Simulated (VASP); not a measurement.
A convergence study with VASP on Fe$_{3}$Ge (space group Pm-3m): one setting is varied, all else stays as given below, so the limit is that of these other settings. Each run relaxes cell and ions from the cell shown.

```
CELL_PARAMETERS angstrom
      3.66050     0.00000     0.00000
      0.00000     3.66050     0.00000
      0.00000     0.00000     3.66050
ATOMIC_POSITIONS crystal
  Fe 0.00000 0.50000 0.50000
  Fe 0.50000 0.00000 0.50000
  Fe 0.50000 0.50000 0.00000
  Ge 0.00000 0.00000 0.00000
```

Computed with PBEsol GGA, VASP's PBE PAW potentials (set 64) (plane waves; VASP 6.6.1). The tightest run used: 550 eV cut-off, 12×12×12 Γ-centred mesh, first-order Methfessel-Paxton smearing of 0.10 eV, potentials Fe Ge_d.

Q: The settings run are 2×2×2 mesh; 3×3×3 mesh; 4×4×4 mesh; 5×5×5 mesh; 6×6×6 mesh; 8×8×8 mesh; 9×9×9 mesh; 10×10×10 mesh; 11×11×11 mesh; 12×12×12 mesh. From which on does the relaxed volume stay within 0.1 Å³/atom of the tightest run?

A: From 3×3×3 mesh on: it is off by 0.008 there and by no more than 0.1 in any finer run, while 2×2×2 mesh is off by 0.229.
```
setting        relaxed volume (Å³/atom)  E (eV/atom)  moment (μB)  irreducible k-points  difference judged (Å³/atom)
-------------  ------------------------  -----------  -----------  --------------------  ---------------------------
2×2×2 mesh                       11.732      -7.9600        7.053                     4                        0.229
3×3×3 mesh                       11.494      -8.0519        6.087                     4                        0.008
4×4×4 mesh                       11.519      -8.0691        6.300                    10                        0.016
5×5×5 mesh                       11.512      -8.0651        6.283                    10                        0.009
6×6×6 mesh                       11.502      -8.0605        6.222                    20                        0.001
8×8×8 mesh                       11.511      -8.0591        6.253                    35                        0.008
9×9×9 mesh                       11.497      -8.0587        6.190                    35                        0.005
10×10×10 mesh                    11.513      -8.0585        6.244                    56                        0.011
11×11×11 mesh                    11.506      -8.0592        6.244                    56                        0.003
12×12×12 mesh                    11.503      -8.0591        6.216                    84                        0.000
```

Left out are rungs that failed or repeat a setting and relaxations that didn't move; long series are thinned to 24 rows.

The structure comes from a computed database's Fe3Ge entry (Pm-3m); how it stands against other phases isn't given here. The spin order is the one that the start imposed; others were not tried in this run.
